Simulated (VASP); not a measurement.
Consider the following.

```
CELL_PARAMETERS angstrom
      0.00000     2.94998     2.94998
      2.94998     0.00000     2.94998
      2.94998     2.94998     0.00000
ATOMIC_POSITIONS crystal
  Pb 0.00000 0.00000 0.00000
  S  0.50000 0.50000 0.50000
```

Calculation: PBEsol GGA, VASP's PBE PAW potentials (set 64) (plane waves; VASP). Run with 480 eV cut-off, 10×10×10 Γ-centred mesh, Gaussian smearing of 0.050 eV, potentials Pb_d S.

Unless said otherwise, spin-orbit coupling is left out, though it shifts the bands of the heavy elements here.

Each row applies one change to this cell, which was relaxed at other settings and keeps the small stress of the first row; at a fixed cut-off the stress holds a Pulay part, so it need not integrate to ΔE exactly. Stress is in GPa, positive when the cell is compressed; gaps are those on the k-mesh, and 0.00 means metallic.

```csv
change,ΔE (meV/atom),σxx,σyy,σzz,"largest shear component, with its sign (GPa)",gap (eV)
none,0.0,0.07,0.07,0.07,0.00,0.19
shear strain γ_xy = +0.5 %,0.0,0.07,0.07,0.07,-0.10,0.17
shear strain γ_xy = -0.5 %,0.0,0.07,0.07,0.07,0.10,0.17
shear strain γ_xy = +1.0 %,0.2,0.07,0.07,0.07,-0.20,0.15
shear strain γ_xy = -1.0 %,0.2,0.07,0.07,0.07,0.20,0.15
shear strain γ_xy = +1.5 %,0.4,0.07,0.07,0.06,-0.30,0.12
shear strain γ_xy = -1.5 %,0.4,0.07,0.07,0.06,0.30,0.12
shear strain γ_xy = +2.0 %,0.6,0.07,0.07,0.06,-0.39,0.10
shear strain γ_xy = -2.0 %,0.6,0.07,0.07,0.06,0.39,0.10
shear strain γ_xy = +2.5 %,1.0,0.06,0.06,0.05,-0.49,0.07
shear strain γ_xy = -2.5 %,1.0,0.06,0.06,0.05,0.49,0.07
shear strain γ_xy = +3.0 %,1.4,0.06,0.06,0.04,-0.58,0.05
shear strain γ_xy = -3.0 %,1.4,0.06,0.06,0.04,0.58,0.05
```

Failed runs are left out, and for metals the shear rows, which the mesh's noise covers.

The compound is PbS in the rock salt structure.
